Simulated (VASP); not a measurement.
Method: LDA (Ceperley-Alder, Perdew-Zunger), VASP's LDA PAW potentials (set 64) (plane waves; VASP 6.6.1).

Input for VASP

File POSCAR:
```
TaAs
1
   -1.7562510000     1.7562510000     5.9852990000
    1.7562510000    -1.7562510000     5.9852990000
    1.7562510000     1.7562510000    -5.9852990000
Ta As
2 2
Direct
  0.4999700000   0.9999700000   0.5000000000
  0.7499700000   0.7499700000   0.0000000000
  0.0826300000   0.5826300000   0.5000000000
  0.3326300000   0.3326300000   0.0000000000
```

### INCAR
```
SYSTEM = TaAs
PREC = Accurate
ENCUT = 180
EDIFF = 1E-6
NELM = 100
ALGO = Normal
LREAL = .FALSE.
LASPH = .TRUE.
ISMEAR = -1
SIGMA = 0.136
LMAXMIX = 6
LWAVE = .FALSE.
LCHARG = .FALSE.
ISIF = 2
```

File KPOINTS:
```
K-points
0
G
  6 6 6
0.5 0.5 0.5
```

POTCAR, in this order: Ta_pv As (LDA.64 set). Program: vasp_std.

What VASP printed:

### OSZICAR
```
       N       E                     dE             d eps       ncg     rms          rms(c)
DAV:   1     0.107703070059E+03    0.10770E+03   -0.10032E+04  1336   0.706E+02
DAV:   2    -0.366190955664E+02   -0.14432E+03   -0.13964E+03  1460   0.232E+02
DAV:   3    -0.407735873104E+02   -0.41545E+01   -0.40872E+01  1348   0.382E+01
DAV:   4    -0.408542287421E+02   -0.80641E-01   -0.79881E-01  1520   0.418E+00
DAV:   5    -0.408556046274E+02   -0.13759E-02   -0.13743E-02  1336   0.415E-01    0.192E+01
DAV:   6    -0.387750474910E+02    0.20806E+01   -0.78567E+00  1364   0.159E+01    0.764E+00
DAV:   7    -0.386577043595E+02    0.11734E+00   -0.52752E-01  1544   0.426E+00    0.223E+00
DAV:   8    -0.386346858259E+02    0.23019E-01   -0.49240E-02  1408   0.955E-01    0.335E-01
DAV:   9    -0.386339193935E+02    0.76643E-03   -0.42473E-03  1468   0.307E-01    0.142E-01
DAV:  10    -0.386338200703E+02    0.99323E-04   -0.73943E-04  1408   0.199E-01    0.254E-02
DAV:  11    -0.386338183477E+02    0.17225E-05   -0.18921E-05  1348   0.279E-02    0.147E-02
DAV:  12    -0.386338167844E+02    0.15633E-05   -0.82325E-06  1404   0.197E-02    0.952E-04
DAV:  13    -0.386338167812E+02    0.32096E-08   -0.18523E-07   892   0.271E-03
   1 F= -.38633817E+02 E0= -.38601180E+02  d E =-.652744E-01
```

**OUTCAR**
```
------------------------ aborting loop because EDIFF is reached ----------------------------------------
  FORCE on cell =-STRESS in cart. coord.  units (eV):
  Direction    XX          YY          ZZ          XY          YZ          ZX
  --------------------------------------------------------------------------------------
  Total      -10.5391307    -10.5391307     -9.9905203      0.0000000      0.0000000      0.0000000
  in kB     -228.6632448   -228.6632448   -216.7602675      0.0000000      0.0000000      0.0000000
  external PRESSURE =    -224.6955857 kB  Pullay stress =       0.0000000 kB
  volume of cell :       73.84
      direct lattice vectors                 reciprocal lattice vectors
    -1.756251000  1.756251000  5.985299000     0.000000000  0.284697347  0.083538015
     1.756251000 -1.756251000  5.985299000     0.284697347  0.000000000  0.083538015
     1.756251000  1.756251000 -5.985299000     0.284697347  0.284697347  0.000000000
 POSITION                                       TOTAL-FORCE (eV/Angst)
 -----------------------------------------------------------------------------------
      1.75625      0.00000      5.98494        -0.000000      0.000000     -0.012665
      0.00000      0.00000      8.97759         0.000000     -0.000000     -0.012665
      1.75625      0.00000      0.98913        -0.000000      0.000000      0.012665
      0.00000      0.00000      3.98178         0.000000     -0.000000      0.012665
 -----------------------------------------------------------------------------------
    total drift:                               -0.000001     -0.000001     -0.000014
  FREE ENERGIE OF THE ION-ELECTRON SYSTEM (eV)
  ---------------------------------------------------
  free  energy   TOTEN  =       -38.6338167812 eV

  energy  without entropy=      -38.5685423729  energy(sigma->0) =      -38.60117958
```
(Selected blocks of OUTCAR.)

File OUTCAR:
```
 val. band max:        6.2434202812   @ k =  -0.0833  -0.4167   0.0833

 cond. band min:       6.3624910575   @ k =  -0.2500   0.2500   0.2500


 Fermi energy:         6.3210268349

 k-point     1 :       0.0833    0.0833    0.0833
  band No.  band energies     occupation
      1     -28.6565      2.00000
      2     -28.6549      2.00000
      3     -28.5995      2.00000
      4     -28.5157      2.00000
      5     -28.5103      2.00000
      6     -28.4465      2.00000
      7      -6.5483      2.00000
      8      -4.7749      2.00000
      9       0.3181      2.00000
     10       2.1894      2.00000
     11       2.9230      2.00000
     12       3.1371      2.00000
     13       3.3963      2.00000
     14       4.5388      2.00000
     15       5.3983      1.99774
     16       5.5707      1.99200
     17       6.7366      0.08993
     18       6.7591      0.07678
     19       8.4129      0.00000
     20       9.0484      0.00000

 k-point     2 :       0.2500    0.0833    0.0833
  band No.  band energies     occupation
      1     -28.7197      2.00000
      2     -28.6487      2.00000
      3     -28.5861      2.00000
      4     -28.5572      2.00000
      5     -28.5053      2.00000
      6     -28.4605      2.00000
      7      -5.7206      2.00000
      8      -4.6938      2.00000
      9       0.4872      2.00000
     10       1.0875      2.00000
     11       2.1657      2.00000
     12       2.6731      2.00000
     13       3.5632      2.00000
     14       4.2894      2.00000
     15       5.1975      1.99948
     16       5.7318      1.97408
     17       6.8722      0.03415
     18       7.4072      0.00068
     19       8.3301      0.00000
     20       9.1072      0.00000

 k-point     3 :       0.4167    0.0833    0.0833
  band No.  band energies     occupation
      1     -28.7521      2.00000
      2     -28.6457      2.00000
      3     -28.6062      2.00000
      4     -28.5471      2.00000
      5     -28.5023      2.00000
...
```

At this cut-off the stress carries a Pulay error, which pulls relaxed volumes low. Unless said otherwise, spin-orbit coupling is left out, though it shifts the bands of the heavy elements here.

The structure comes from a computed database's TaAs entry, with the cell stretched on purpose, so much of the large negative pressure is real tension; how it stands against other phases isn't given here. The cell was not relaxed at this level. The k-mesh is coarse (spacing up to 0.42 per Å, 2π included), so the numbers may not be converged in it. TaAs is a semimetal: the small gap between the printed band edges arises because the mesh misses the band crossings. The run is one of a series of settings (ENCUT = 180, KPOINTS 6×6×6 Γ-centred mesh shifted by (0.5, 0.5, 0.5) against the base run), some of them coarse on purpose.
